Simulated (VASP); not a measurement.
Output of a VASP run:

File OSZICAR:
```
...
DAV:   8    -0.306148600934E+02    0.10434E-03   -0.83368E-04  6944   0.345E-01    0.983E-02
DAV:   9    -0.306148437221E+02    0.16371E-04   -0.46934E-05  6808   0.785E-02    0.524E-02
DAV:  10    -0.306148431251E+02    0.59704E-06   -0.52291E-06  6144   0.169E-02
   3 F= -.18018759E+02 E0= -.18019752E+02  d E =-.104027E+00  mag=     0.0000
       N       E                     dE             d eps       ncg     rms          rms(c)
DAV:   1    -0.305879945598E+02    0.26849E-01   -0.63972E-02  6488   0.338E+00    0.723E-01
DAV:   2    -0.305878440255E+02    0.15053E-03   -0.61372E-02  6544   0.291E+00    0.617E-01
DAV:   3    -0.305834592125E+02    0.43848E-02   -0.16504E-02  6528   0.155E+00    0.909E-02
DAV:   4    -0.305833631313E+02    0.96081E-04   -0.84128E-04  6272   0.156E-01    0.328E-02
DAV:   5    -0.305833465682E+02    0.16563E-04   -0.27715E-05  6768   0.459E-02    0.213E-02
DAV:   6    -0.305833442326E+02    0.23355E-05   -0.48691E-06  6232   0.125E-02    0.842E-03
DAV:   7    -0.305833433704E+02    0.86225E-06   -0.23726E-06  5104   0.993E-03
   4 F= -.18019220E+02 E0= -.18020217E+02  d E =-.104488E+00  mag=     0.0000
       N       E                     dE             d eps       ncg     rms          rms(c)
DAV:   1    -0.305724366556E+02    0.10908E-01   -0.83255E-03  6480   0.122E+00    0.264E-01
DAV:   2    -0.305724169006E+02    0.19755E-04   -0.79454E-03  6544   0.105E+00    0.220E-01
DAV:   3    -0.305718490713E+02    0.56783E-03   -0.21418E-03  6528   0.558E-01    0.349E-02
DAV:   4    -0.305718358714E+02    0.13200E-04   -0.11038E-04  6256   0.568E-02    0.124E-02
DAV:   5    -0.305718335149E+02    0.23565E-05   -0.42591E-06  6592   0.182E-02    0.738E-03
DAV:   6    -0.305718331953E+02    0.31960E-06   -0.73272E-07  3080   0.505E-03
   5 F= -.18019215E+02 E0= -.18020213E+02  d E =-.104483E+00  mag=    -0.0000
       N       E                     dE             d eps       ncg     rms          rms(c)
DAV:   1    -0.305757322815E+02   -0.38988E-02   -0.25602E-01  6144   0.428E+00    0.838E-01
DAV:   2    -0.305674013819E+02    0.83309E-02   -0.23546E-02  6816   0.172E+00    0.415E-01
DAV:   3    -0.305660355828E+02    0.13658E-02   -0.10412E-02  6656   0.117E+00    0.259E-01
DAV:   4    -0.305651856443E+02    0.84994E-03   -0.25425E-03  6752   0.567E-01    0.397E-02
DAV:   5    -0.305651368474E+02    0.48797E-04   -0.15627E-04  6168   0.111E-01    0.214E-02
DAV:   6    -0.305651330247E+02    0.38227E-05   -0.81888E-06  7104   0.269E-02    0.139E-02
DAV:   7    -0.305651314728E+02    0.15519E-05   -0.25123E-06  4800   0.169E-02    0.236E-03
DAV:   8    -0.305651314424E+02    0.30444E-07   -0.17000E-07  3072   0.420E-03
   6 F= -.18021100E+02 E0= -.18022199E+02  d E =-.188489E-02  mag=     0.0000
       N       E                     dE             d eps       ncg     rms          rms(c)
DAV:   1    -0.305637870556E+02    0.13444E-02   -0.80766E-02  6144   0.241E+00    0.480E-01
DAV:   2    -0.305611143494E+02    0.26727E-02   -0.77581E-03  6832   0.991E-01    0.232E-01
DAV:   3    -0.305606962617E+02    0.41809E-03   -0.33741E-03  6640   0.669E-01    0.146E-01
DAV:   4    -0.305604273982E+02    0.26886E-03   -0.79523E-04  6736   0.319E-01    0.237E-02
DAV:   5    -0.305604100294E+02    0.17369E-04   -0.50779E-05  6184   0.613E-02    0.118E-02
DAV:   6    -0.305604087805E+02    0.12489E-05   -0.25528E-06  5200   0.157E-02    0.783E-03
DAV:   7    -0.305604082349E+02    0.54562E-06   -0.85647E-07  3072   0.107E-02
   7 F= -.18021362E+02 E0= -.18022488E+02  d E =-.214738E-02  mag=     0.0000
```

OUTCAR:
```
------------------------ aborting loop because EDIFF is reached ----------------------------------------
  FORCE on cell =-STRESS in cart. coord.  units (eV):
  Direction    XX          YY          ZZ          XY          YZ          ZX
  --------------------------------------------------------------------------------------
  Total       12.6053340     12.6053080     12.6064832     -0.0000000      0.0000000      0.0000000
  in kB      452.3789293    452.3779960    452.4201723     -0.0000000      0.0000000      0.0000000
  external PRESSURE =       2.3923659 kB  Pullay stress =     450.0000000 kB
  volume of cell :       44.64
      direct lattice vectors                 reciprocal lattice vectors
     1.541027381 -2.669134967 -0.000000000     0.324458868 -0.187326608  0.000000000
     1.541027381  2.669134967  0.000000000     0.324458868  0.187326608  0.000000000
    -0.000000000 -0.000000000  5.426898322     0.000000000 -0.000000000  0.184267318
 POSITION                                       TOTAL-FORCE (eV/Angst)
 -----------------------------------------------------------------------------------
     -0.00000     -0.00000      2.71345        -0.000000      0.000000      0.000000
     -0.00000     -0.00000      0.00000        -0.000000     -0.000000      0.000000
      1.54103      0.88971      1.35672         0.000000     -0.000000      0.000000
      1.54103     -0.88971      4.07017         0.000000      0.000000     -0.000000
 -----------------------------------------------------------------------------------
    total drift:                               -0.000000     -0.000000     -0.000000
  FREE ENERGIE OF THE ION-ELECTRON SYSTEM (eV)
  ---------------------------------------------------
  free  energy   TOTEN  =       -30.5604082349 eV

  energy  without entropy=      -30.5637868785  energy(sigma->0) =      -30.56153445
  enthalpy is  TOTEN    =       -18.0213620535 eV   P V=       12.5390461814

 total charge

# of ion       s       p       d       tot
------------------------------------------
    1        0.358   6.432   5.646  12.436
    2        0.358   6.432   5.646  12.436
    3        1.223   1.724   0.171   3.118
    4        1.223   1.724   0.171   3.118
--------------------------------------------------
tot          3.161  16.311  11.635  31.108

 magnetization (x)

# of ion       s       p       d       tot
------------------------------------------
    1       -0.000   0.000   0.000   0.000
    2       -0.000   0.000   0.000   0.000
    3       -0.000  -0.000   0.000  -0.000
    4       -0.000  -0.000   0.000  -0.000
--------------------------------------------------
tot         -0.000  -0.000   0.000   0.000

 reached required accuracy - stopping structural energy minimisation
```
(Selected blocks of OUTCAR.)

**POSCAR**
```
MnAs
1
    1.5709793071    -2.7210140982    -0.0000000000
    1.5709793071     2.7210140982    -0.0000000000
   -0.0000000000     0.0000000000     5.4756971199
Mn As
2 2
Direct
  0.0000000000   0.0000000000   0.5000000000
  0.0000000000   0.0000000000   0.0000000000
  0.3333330000   0.6666670000   0.2500000000
  0.6666670000   0.3333330000   0.7500000000
```

### Question
Reconstruct the remaining input files.

### Answer
One answer among several that fit: the input of the run itself, LDA (Ceperley-Alder, Perdew-Zunger), plane waves, VASP's LDA PAW potentials (set 64).

### INCAR
```
NSW=40   ! most ionic steps
MAGMOM=2*1.8 2*-0.1
SIGMA=0.1   ! width (eV)
NELM=100   ! most electronic steps
ISIF=3   ! ions, shape and volume
LASPH=.TRUE.   ! aspherical one-centre terms
LORBIT=10
ENCUT=500   ! plane-wave cut-off (eV)
ISMEAR=1   ! Methfessel-Paxton
ISPIN=2
LCHARG=.FALSE.
LMAXMIX=4   ! l cut-off of mixed one-centre charges
IBRION=2   ! conjugate gradients
LWAVE=.FALSE.
LREAL=.FALSE.
PSTRESS=450   ! kbar
EDIFFG=-0.02   ! ionic stop
SYSTEM=MnAs
PREC=Accurate
ALGO=Normal   ! blocked Davidson
EDIFF=1E-6
```

File KPOINTS:
```
Automatic mesh
0
gamma
  11 11 6
```

POTCAR, in this order: Mn_pv As (LDA.64 set). Program: vasp_std.

Energy and stress use the plane-wave basis of the starting cell.

The compound is MnAs in the NiAs type structure. This run relaxes it under an external pressure of 45 GPa. Symmetry was kept, so distortions that lower it aren't found.
